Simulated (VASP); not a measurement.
VASP runs on Ni3Sn (space group Pm-3m) share one base input (PBEsol GGA, plane waves, VASP's PBE PAW potentials (set 64)) and change the settings named in each case.

**POSCAR**
```
Ni3Sn
1.0
  3.6895600000   0.0000000000   0.0000000000
  0.0000000000   3.6895600000   0.0000000000
  0.0000000000   0.0000000000   3.6895600000
Ni Sn
3 1
Cart
  0.0000000000   1.8447800000   1.8447800000
  1.8447800000   0.0000000000   1.8447800000
  1.8447800000   1.8447800000   0.0000000000
  0.0000000000   0.0000000000   0.0000000000
```

**INCAR**
```
SYSTEM = Ni3Sn
PREC = Accurate; ENCUT = 300; LREAL = .FALSE.
LASPH = .TRUE.
EDIFF = 1E-6; NELM = 100; ALGO = Normal
LMAXMIX = 4
ISMEAR = 0; SIGMA = 0.136
GGA = PS
ISIF = 2
LWAVE = .FALSE.; LCHARG = .FALSE.
```

KPOINTS:
```
Automatic mesh
0
Gamma
9 9 9
0 0 0
```

POTCAR, in this order: Ni Sn_d (PBE.64 set). Program: vasp_std.

| change | E(σ→0) (eV/atom) | pressure (GPa) | −TS (eV) |
|---|---|---|---|
| base run | -5.9005 | -1.97 | -0.0185 |
| GGA removed, POTCAR Ni Sn_d (LDA.64 set) | -6.2949 | ? | ? |
| GGA_COMPAT = .FALSE., LNONCOLLINEAR = .TRUE., LSORBIT = .TRUE., MAGMOM = 0.0 0.0 0.0 0.0 0.0 0.0 0.0 0.0 0.0 0.0 0.0 0.0, program vasp_ncl | -5.9202 | ? | ? |
| KPOINTS 3×3×3 Γ-centred mesh | -5.8535 | -0.71 | -0.0252 |

Complete the blanks.

- GGA removed, POTCAR Ni Sn_d (LDA.64 set), pressure (GPa): -7.76
- GGA removed, POTCAR Ni Sn_d (LDA.64 set), −TS (eV): -0.0179
- GGA_COMPAT = .FALSE., LNONCOLLINEAR = .TRUE., LSORBIT = .TRUE., MAGMOM = 0.0 0.0 0.0 0.0 0.0 0.0 0.0 0.0 0.0 0.0 0.0 0.0, program vasp_ncl, pressure (GPa): -2.00
- GGA_COMPAT = .FALSE., LNONCOLLINEAR = .TRUE., LSORBIT = .TRUE., MAGMOM = 0.0 0.0 0.0 0.0 0.0 0.0 0.0 0.0 0.0 0.0 0.0 0.0, program vasp_ncl, −TS (eV): -0.0184

Energies of different potentials or functionals have different zeros.  Unless said otherwise, spin-orbit coupling is left out, though it shifts the bands of the heavy elements here. At 300 eV the pressure can carry a Pulay error.

Left out are runs that ran out of time, are held back, or changed the cell or the kind of run, fixed moments of cells without a moment, rows past the twelfth, gaps on odd meshes, pressures of charged cells and columns that move by less than the noise.

The structure comes from a computed database's Ni3Sn entry (Pm-3m); how it stands against other phases isn't given here. The cell was not relaxed at this level.
